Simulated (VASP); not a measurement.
These are PBE GGA, VASP's PBE PAW potentials (set 64) (plane waves; VASP) values and carry that method's errors.

The input files of a VASP run:

File KPOINTS:
```
Automatic mesh
0
Gamma
6 4 1
0 0 0
```

INCAR:
```
SYSTEM = LiCl(110) slab
PREC = Normal
ENCUT = 450
EDIFF = 1E-5
NELM = 100
ALGO = Normal
LREAL = .FALSE.
LASPH = .TRUE.
ISMEAR = 0
SIGMA = 0.05
GGA = PE
LWAVE = .TRUE.
LCHARG = .FALSE.
NELMIN = 4
LDIPOL = .TRUE.
IDIPOL = 3
DIPOL = 0.5 0.5 0.5
IBRION = 2
ISIF = 2
NSW = 50
EDIFFG = -0.03
```

POSCAR:
```
LiCl(110) slab
1
    3.6363167416     0.0000000000     0.0000000000
    0.0000000000     5.1425282484    -0.0000000000
   -0.0000000000    -0.0000000000    25.9163283816
Li Cl
6 6
Direct
  0.0000000000   0.0000000000   0.3246130000
  0.5000000000   0.5000000000   0.3947680000
  0.0000000000   0.0000000000   0.4649230000
  0.5000000000   0.5000000000   0.5350770000
  0.0000000000   0.0000000000   0.6052320000
  0.5000000000   0.5000000000   0.6753870000
  0.5000000000   0.0000000000   0.3947680000
  0.0000000000   0.5000000000   0.3246130000
  0.5000000000   0.0000000000   0.5350770000
  0.0000000000   0.5000000000   0.4649230000
  0.5000000000   0.0000000000   0.6753870000
  0.0000000000   0.5000000000   0.6052320000
```

POTCAR, in this order: Li_sv Cl (PBE.64 set). Program: vasp_std.

Output of the run:

OSZICAR:
```
...
   3 F= -.43558824E+02 E0= -.43558824E+02  d E =-.142067E+00
       N       E                     dE             d eps       ncg     rms          rms(c)
DAV:   1    -0.423000424826E+02    0.12588E+01   -0.24470E+02   888   0.799E+01    0.518E+00
DAV:   2    -0.433842220759E+02   -0.10842E+01   -0.11781E+01  1105   0.138E+01    0.211E+00
DAV:   3    -0.435514938477E+02   -0.16727E+00   -0.19587E+00  1592   0.411E+00    0.162E+00
DAV:   4    -0.435444261468E+02    0.70677E-02   -0.41516E-02  1296   0.918E-01    0.108E+00
DAV:   5    -0.435362103859E+02    0.82158E-02   -0.30038E-02  1208   0.866E-01    0.446E-01
DAV:   6    -0.435379629443E+02   -0.17526E-02   -0.16290E-02  1400   0.489E-01    0.233E-01
DAV:   7    -0.435381005137E+02   -0.13757E-03   -0.21625E-03  1392   0.164E-01    0.187E-01
DAV:   8    -0.435390146987E+02   -0.91419E-03   -0.13439E-03  1099   0.186E-01    0.846E-02
DAV:   9    -0.435393010189E+02   -0.28632E-03   -0.10347E-03  1283   0.141E-01    0.551E-02
DAV:  10    -0.435395686647E+02   -0.26765E-03   -0.23762E-04  1147   0.672E-02    0.289E-02
DAV:  11    -0.435397928797E+02   -0.22422E-03   -0.63058E-05  1056   0.358E-02    0.263E-02
DAV:  12    -0.435399782740E+02   -0.18539E-03   -0.11323E-04  1030   0.458E-02    0.158E-02
DAV:  13    -0.435400763385E+02   -0.98064E-04   -0.86924E-05  1142   0.391E-02    0.213E-02
DAV:  14    -0.435401164066E+02   -0.40068E-04   -0.11659E-05   867   0.178E-02    0.173E-02
DAV:  15    -0.435401271907E+02   -0.10784E-04   -0.52657E-06   838   0.136E-02    0.977E-03
DAV:  16    -0.435401701849E+02   -0.42994E-04   -0.84796E-06   812   0.108E-02    0.478E-03
DAV:  17    -0.435401757398E+02   -0.55549E-05   -0.17703E-06   854   0.557E-03
   4 F= -.43540176E+02 E0= -.43540176E+02  d E =-.123418E+00
       N       E                     dE             d eps       ncg     rms          rms(c)
DAV:   1    -0.432399261466E+02    0.30024E+00   -0.91878E+01   888   0.491E+01    0.240E+00
DAV:   2    -0.435701474739E+02   -0.33022E+00   -0.36836E+00  1139   0.732E+00    0.892E-01
DAV:   3    -0.435917706694E+02   -0.21623E-01   -0.28982E-01  1499   0.204E+00    0.684E-01
DAV:   4    -0.435907630490E+02    0.10076E-02   -0.17190E-02  1256   0.586E-01    0.407E-01
DAV:   5    -0.435890647222E+02    0.16983E-02   -0.39574E-03  1144   0.355E-01    0.214E-01
DAV:   6    -0.435889832848E+02    0.81437E-04   -0.32389E-03  1360   0.261E-01    0.783E-02
DAV:   7    -0.435889341483E+02    0.49136E-04   -0.42424E-04  1280   0.102E-01    0.380E-02
DAV:   8    -0.435888995020E+02    0.34646E-04   -0.10487E-04  1064   0.567E-02    0.202E-02
DAV:   9    -0.435889295618E+02   -0.30060E-04   -0.61559E-05  1200   0.363E-02    0.155E-02
DAV:  10    -0.435890005484E+02   -0.70987E-04   -0.31916E-05   921   0.324E-02    0.730E-03
DAV:  11    -0.435890313097E+02   -0.30761E-04   -0.14937E-05   848   0.190E-02    0.650E-03
DAV:  12    -0.435890476345E+02   -0.16325E-04   -0.30158E-06   827   0.903E-03    0.476E-03
DAV:  13    -0.435890903444E+02   -0.42710E-04   -0.49889E-06   798   0.981E-03    0.400E-03
DAV:  14    -0.435891072724E+02   -0.16928E-04   -0.16656E-06   816   0.618E-03    0.365E-03
DAV:  15    -0.435891152709E+02   -0.79986E-05   -0.93584E-07   817   0.485E-03
   5 F= -.43589115E+02 E0= -.43589115E+02  d E =-.172358E+00
       N       E                     dE             d eps       ncg     rms          rms(c)
DAV:   1    -0.435880529791E+02    0.10543E-02   -0.15863E+01   888   0.210E+01    0.587E-01
DAV:   2    -0.436177723152E+02   -0.29719E-01   -0.32921E-01  1200   0.252E+00    0.219E-01
DAV:   3    -0.436189895553E+02   -0.12172E-02   -0.21570E-02  1451   0.598E-01    0.185E-01
DAV:   4    -0.436191256632E+02   -0.13611E-03   -0.12552E-03  1360   0.167E-01    0.955E-02
DAV:   5    -0.436192520900E+02   -0.12643E-03   -0.40401E-04  1169   0.124E-01    0.310E-02
DAV:   6    -0.436192693963E+02   -0.17306E-04   -0.19838E-04  1296   0.642E-02    0.146E-02
DAV:   7    -0.436192669690E+02    0.24272E-05   -0.32745E-05  1075   0.253E-02
   6 F= -.43619267E+02 E0= -.43619267E+02  d E =-.301517E-01
       N       E                     dE             d eps       ncg     rms          rms(c)
DAV:   1    -0.430788708355E+02    0.54040E+00   -0.13321E+02   888   0.617E+01    0.217E+00
DAV:   2    -0.435920604082E+02   -0.51319E+00   -0.56677E+00  1180   0.868E+00    0.686E-01
DAV:   3    -0.436592803138E+02   -0.67220E-01   -0.74688E-01  1480   0.284E+00    0.689E-01
DAV:   4    -0.436605001105E+02   -0.12198E-02   -0.31901E-02  1320   0.590E-01    0.487E-01
DAV:   5    -0.436572117383E+02    0.32884E-02   -0.42605E-03  1270   0.328E-01    0.307E-01
DAV:   6    -0.436563114005E+02    0.90034E-03   -0.67934E-03  1355   0.430E-01    0.182E-01
DAV:   7    -0.436563827738E+02   -0.71373E-04   -0.32215E-03  1299   0.267E-01    0.667E-02
DAV:   8    -0.436563666956E+02    0.16078E-04   -0.31467E-04  1392   0.807E-02    0.566E-02
DAV:   9    -0.436563764562E+02   -0.97606E-05   -0.16583E-05   904   0.257E-02
   7 F= -.43656376E+02 E0= -.43656376E+02  d E =-.672612E-01
       N       E                     dE             d eps       ncg     rms          rms(c)
DAV:   1    -0.436415794320E+02    0.14787E-01   -0.11118E+01   888   0.186E+01    0.485E-01
DAV:   2    -0.436652121117E+02   -0.23633E-01   -0.27041E-01  1094   0.253E+00    0.214E-01
DAV:   3    -0.436670434966E+02   -0.18314E-02   -0.24388E-02  1576   0.643E-01    0.177E-01
DAV:   4    -0.436672192974E+02   -0.17580E-03   -0.55699E-04  1360   0.116E-01    0.102E-01
DAV:   5    -0.436674425393E+02   -0.22324E-03   -0.40516E-04  1284   0.102E-01    0.331E-02
DAV:   6    -0.436674655797E+02   -0.23040E-04   -0.75322E-05  1232   0.395E-02    0.140E-02
DAV:   7    -0.436674649271E+02    0.65256E-06   -0.46972E-06   763   0.122E-02
   8 F= -.43667465E+02 E0= -.43667465E+02  d E =-.110885E-01
       N       E                     dE             d eps       ncg     rms          rms(c)
DAV:   1    -0.434472194608E+02    0.22025E+00   -0.67383E+01   888   0.462E+01    0.137E+00
DAV:   2    -0.436638732784E+02   -0.21665E+00   -0.24336E+00  1174   0.675E+00    0.491E-01
DAV:   3    -0.436783022719E+02   -0.14429E-01   -0.17092E-01  1512   0.178E+00    0.464E-01
DAV:   4    -0.436788556098E+02   -0.55334E-03   -0.80810E-03  1416   0.405E-01    0.325E-01
DAV:   5    -0.436787855957E+02    0.70014E-04   -0.16913E-03  1121   0.230E-01    0.199E-01
DAV:   6    -0.436791584560E+02   -0.37286E-03   -0.14001E-03  1272   0.177E-01    0.875E-02
DAV:   7    -0.436792677286E+02   -0.10927E-03   -0.31873E-04  1316   0.833E-02    0.263E-02
DAV:   8    -0.436793053215E+02   -0.37593E-04   -0.41085E-05  1016   0.285E-02    0.288E-02
DAV:   9    -0.436793510512E+02   -0.45730E-04   -0.13146E-05   792   0.195E-02    0.167E-02
DAV:  10    -0.436794015074E+02   -0.50456E-04   -0.28070E-05   978   0.280E-02    0.109E-02
DAV:  11    -0.436794154752E+02   -0.13968E-04   -0.14353E-05   862   0.172E-02    0.721E-03
DAV:  12    -0.436794392204E+02   -0.23745E-04   -0.37318E-06   789   0.970E-03    0.324E-03
DAV:  13    -0.436794655603E+02   -0.26340E-04   -0.64666E-06   820   0.104E-02    0.294E-03
DAV:  14    -0.436794708518E+02   -0.52915E-05   -0.12696E-06   825   0.583E-03
   9 F= -.43679471E+02 E0= -.43679471E+02  d E =-.230944E-01
       N       E                     dE             d eps       ncg     rms          rms(c)
DAV:   1    -0.436753266580E+02    0.41389E-02   -0.26944E+00   888   0.914E+00    0.405E-01
DAV:   2    -0.436815093871E+02   -0.61827E-02   -0.67072E-02  1142   0.137E+00    0.160E-01
DAV:   3    -0.436814551485E+02    0.54239E-04   -0.32451E-03  1496   0.264E-01    0.116E-01
DAV:   4    -0.436814549839E+02    0.16459E-06   -0.34154E-04  1280   0.913E-02    0.532E-02
DAV:   5    -0.436814613597E+02   -0.63758E-05   -0.12847E-04  1046   0.610E-02    0.161E-02
DAV:   6    -0.436814669303E+02   -0.55706E-05   -0.32562E-05  1094   0.255E-02
  10 F= -.43681467E+02 E0= -.43681467E+02  d E =-.199608E-02
```

File OUTCAR:
```
------------------------ aborting loop because EDIFF is reached ----------------------------------------
  FORCE on cell =-STRESS in cart. coord.  units (eV):
  Direction    XX          YY          ZZ          XY          YZ          ZX
  --------------------------------------------------------------------------------------
  Total        1.6247732     -3.5824020     -0.4145554      0.0000000      0.0000000      0.0000000
  in kB        5.3714492    -11.8433084     -1.3705072      0.0000000      0.0000000      0.0000000
  external PRESSURE =      -2.6141221 kB  Pullay stress =       0.0000000 kB
  volume of cell :      484.63
      direct lattice vectors                 reciprocal lattice vectors
     3.636316742  0.000000000  0.000000000     0.275003546  0.000000000  0.000000000
     0.000000000  5.142528248  0.000000000     0.000000000  0.194456880  0.000000000
     0.000000000  0.000000000 25.916328382     0.000000000  0.000000000  0.038585713
 POSITION                                       TOTAL-FORCE (eV/Angst)
 -----------------------------------------------------------------------------------
      0.00000      0.00000      8.72205         0.000000      0.000000     -0.010982
      1.81816      2.57126      9.95805         0.000000      0.000000      0.012020
      0.00000      0.00000     12.19621         0.000000      0.000000      0.013269
      1.81816      2.57126     13.72012         0.000000      0.000000     -0.013269
      0.00000      0.00000     15.95828         0.000000      0.000000     -0.012020
      1.81816      2.57126     17.19428         0.000000      0.000000      0.010982
      1.81816      0.00000     10.21716         0.000000      0.000000     -0.013603
      0.00000      2.57126      8.35643         0.000000      0.000000     -0.008030
      1.81816      0.00000     13.88006         0.000000      0.000000      0.002108
      0.00000      2.57126     12.03627         0.000000      0.000000     -0.002108
      1.81816      0.00000     17.55989         0.000000      0.000000      0.008030
      0.00000      2.57126     15.69916         0.000000      0.000000      0.013603
 -----------------------------------------------------------------------------------
    total drift:                                0.000000      0.000000     -0.000000
  FREE ENERGIE OF THE ION-ELECTRON SYSTEM (eV)
  ---------------------------------------------------
  free  energy   TOTEN  =       -43.6814669303 eV

  energy  without entropy=      -43.6814669303  energy(sigma->0) =      -43.68146693

 reached required accuracy - stopping structural energy minimisation
```
(Selected blocks of OUTCAR.)

File CONTCAR:
```
LiCl(110) slab
   1.00000000000000
     3.6363167416000000    0.0000000000000000    0.0000000000000000
     0.0000000000000000    5.1425282483999997    0.0000000000000000
     0.0000000000000000    0.0000000000000000   25.9163283815999996
  Li              Cl
     6     6
Direct
     0.0000000000000000    0.0000000000000000    0.3365464896130574
     0.5000000000000000    0.5000000000000000    0.3842384060052131
     0.0000000000000000    0.0000000000000000    0.4705993867801695
     0.5000000000000000    0.5000000000000000    0.5294006132198306
     0.0000000000000000    0.0000000000000000    0.6157615939947869
     0.5000000000000000    0.5000000000000000    0.6634535103869427
     0.5000000000000000    0.0000000000000000    0.3942365641481941
     0.0000000000000000    0.5000000000000000    0.3224389752464618
     0.5000000000000000    0.0000000000000000    0.5355718248062563
     0.0000000000000000    0.5000000000000000    0.4644281751937436
     0.5000000000000000    0.0000000000000000    0.6775610247535383
     0.0000000000000000    0.5000000000000000    0.6057634358518060
```

At this cut-off the stress carries a Pulay error, which pulls relaxed volumes low.

The cell is a thin slab with vacuum, built from LiCl (rock salt): (110) face.
